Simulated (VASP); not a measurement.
All values below come from LDA (Ceperley-Alder, Perdew-Zunger), VASP's LDA PAW potentials (set 64) (plane waves; VASP).

The input files of a VASP run:

File KPOINTS:
```
K-points
0
G
 12 12 12
0 0 0
```

INCAR:
```
! general
SYSTEM   =  HgS
PREC     =  Accurate
ENCUT    =  400
LREAL    =  .FALSE.
LASPH    =  .TRUE.

! electronic loop
EDIFF    =  1E-7
NELM     =  100
ALGO     =  Normal
LMAXMIX  =  6

! smearing
ISMEAR   =  -5

! ions
ISIF     =  2

! output
LWAVE    =  .FALSE.
LCHARG   =  .TRUE.
LORBIT   =  11
NEDOS    =  601
```

POSCAR:
```
HgS
1.0
  0.0000000000   2.9142850806   2.9142850806
  2.9142850806   0.0000000000   2.9142850806
  2.9142850806   2.9142850806   0.0000000000
Hg S
1 1
Direct
  1.0000000000   0.0000000000   0.0000000000
  0.2500000000   0.2500000000   0.2500000000
```

POTCAR, in this order: Hg S (LDA.64 set). Program: vasp_std.

The run wrote:

File OUTCAR:
```
 ion  position               nearest neighbor table
   1  0.000  0.000  0.000-   2 2.52   2 2.52   2 2.52   2 2.52
   2  0.250  0.250  0.250-   1 2.52   1 2.52   1 2.52   1 2.52
  LATTYP: Found a face centered cubic cell.
 ALAT       =     5.8285701612
 Subroutine PRICEL returns:
 Original cell was already a primitive cell.
 Subroutine GETGRP returns: Found 24 space group operations
The static configuration has the point symmetry T_d .
The dynamic configuration has the point symmetry T_d .
 Subroutine INISYM returns: Found 24 space group operations
 Subroutine IBZKPT returns following result:
 Found     72 irreducible k-points:

 Following reciprocal coordinates:
            Coordinates               Weight
  0.000000  0.000000  0.000000      1.000000
  0.083333  0.000000  0.000000      8.000000
  0.166667  0.000000  0.000000      8.000000
  0.250000  0.000000  0.000000      8.000000
  0.333333  0.000000  0.000000      8.000000
  0.416667  0.000000  0.000000      8.000000
  0.500000  0.000000  0.000000      4.000000
  0.083333  0.083333  0.000000      6.000000
  0.166667  0.083333  0.000000     24.000000
  0.250000  0.083333  0.000000     24.000000
  0.333333  0.083333  0.000000     24.000000
  0.416667  0.083333  0.000000     24.000000
  0.500000  0.083333  0.000000     24.000000
 -0.416667  0.083333  0.000000     24.000000
 -0.333333  0.083333  0.000000     24.000000
 -0.250000  0.083333  0.000000     24.000000
 -0.166667  0.083333  0.000000     24.000000
 -0.083333  0.083333  0.000000     12.000000
  0.166667  0.166667  0.000000      6.000000
  0.250000  0.166667  0.000000     24.000000
  0.333333  0.166667  0.000000     24.000000
  0.416667  0.166667  0.000000     24.000000
  0.500000  0.166667  0.000000     24.000000
 -0.416667  0.166667  0.000000     24.000000
...
```

**OSZICAR**
```
       N       E                     dE             d eps       ncg     rms          rms(c)
DAV:   1     0.962695011387E+02    0.96270E+02   -0.76950E+03  1904   0.102E+03
DAV:   2    -0.247785923132E+01   -0.98747E+02   -0.94564E+02  2202   0.264E+02
DAV:   3    -0.637825906999E+01   -0.39004E+01   -0.38858E+01  2222   0.537E+01
DAV:   4    -0.640717551821E+01   -0.28916E-01   -0.28912E-01  2092   0.483E+00
DAV:   5    -0.640758827369E+01   -0.41276E-03   -0.41275E-03  2262   0.564E-01    0.113E+01
DAV:   6    -0.599920807671E+01    0.40838E+00   -0.86600E-01  2793   0.149E+01    0.839E+00
DAV:   7    -0.598327188539E+01    0.15936E-01   -0.16425E-01  1907   0.349E+00    0.351E+00
DAV:   8    -0.597837216771E+01    0.48997E-02   -0.21781E-02  2037   0.216E+00    0.262E-01
DAV:   9    -0.597796058909E+01    0.41158E-03   -0.26336E-03  2142   0.892E-01    0.737E-02
DAV:  10    -0.597794371893E+01    0.16870E-04   -0.18319E-04  2067   0.164E-01    0.609E-02
DAV:  11    -0.597794426701E+01   -0.54808E-06   -0.10416E-05  2232   0.260E-02    0.626E-02
DAV:  12    -0.597794499351E+01   -0.72650E-06   -0.67084E-07  1992   0.560E-03    0.557E-02
DAV:  13    -0.597794257898E+01    0.24145E-05   -0.15037E-05  2047   0.627E-02    0.548E-02
DAV:  14    -0.597794286384E+01   -0.28487E-06   -0.14915E-06  2072   0.110E-02    0.425E-02
DAV:  15    -0.597794254620E+01    0.31764E-06   -0.16076E-07  1001   0.400E-03    0.345E-02
DAV:  16    -0.597794202108E+01    0.52512E-06   -0.84178E-07  1897   0.695E-03    0.925E-03
DAV:  17    -0.597794197943E+01    0.41651E-07   -0.35750E-07  1952   0.531E-03
   1 F= -.59779420E+01 E0= -.59779420E+01  d E =0.000000E+00
```

File OUTCAR:
```
------------------------ aborting loop because EDIFF is reached ----------------------------------------
  FORCE on cell =-STRESS in cart. coord.  units (eV):
  Direction    XX          YY          ZZ          XY          YZ          ZX
  --------------------------------------------------------------------------------------
  Total        0.0012116      0.0012116      0.0012116      0.0000000      0.0000000      0.0000000
  in kB        0.0392129      0.0392129      0.0392129      0.0000000      0.0000000      0.0000000
  external PRESSURE =       0.0392129 kB  Pullay stress =       0.0000000 kB
  volume of cell :       49.50
      direct lattice vectors                 reciprocal lattice vectors
     0.000000000  2.914285081  2.914285081    -0.171568665  0.171568665  0.171568665
     2.914285081  0.000000000  2.914285081     0.171568665 -0.171568665  0.171568665
     2.914285081  2.914285081  0.000000000     0.171568665  0.171568665 -0.171568665
  FREE ENERGIE OF THE ION-ELECTRON SYSTEM (eV)
  ---------------------------------------------------
  free  energy   TOTEN  =        -5.9779419794 eV

  energy  without entropy=       -5.9779419794  energy(sigma->0) =       -5.97794198

 total charge

# of ion       s       p       d       tot
------------------------------------------
    1        0.692   0.445   9.393  10.531
    2        1.341   2.306   0.000   3.648
--------------------------------------------------
tot          2.034   2.752   9.393  14.179
```
(Selected blocks of OUTCAR.)

For a metal the tetrahedron method with Blöchl corrections gives inexact stress and forces.

The structure comes from a computed database's HgS entry (F-43m); how it stands against other phases isn't given here. It was relaxed first, which changed the volume by -5 %.
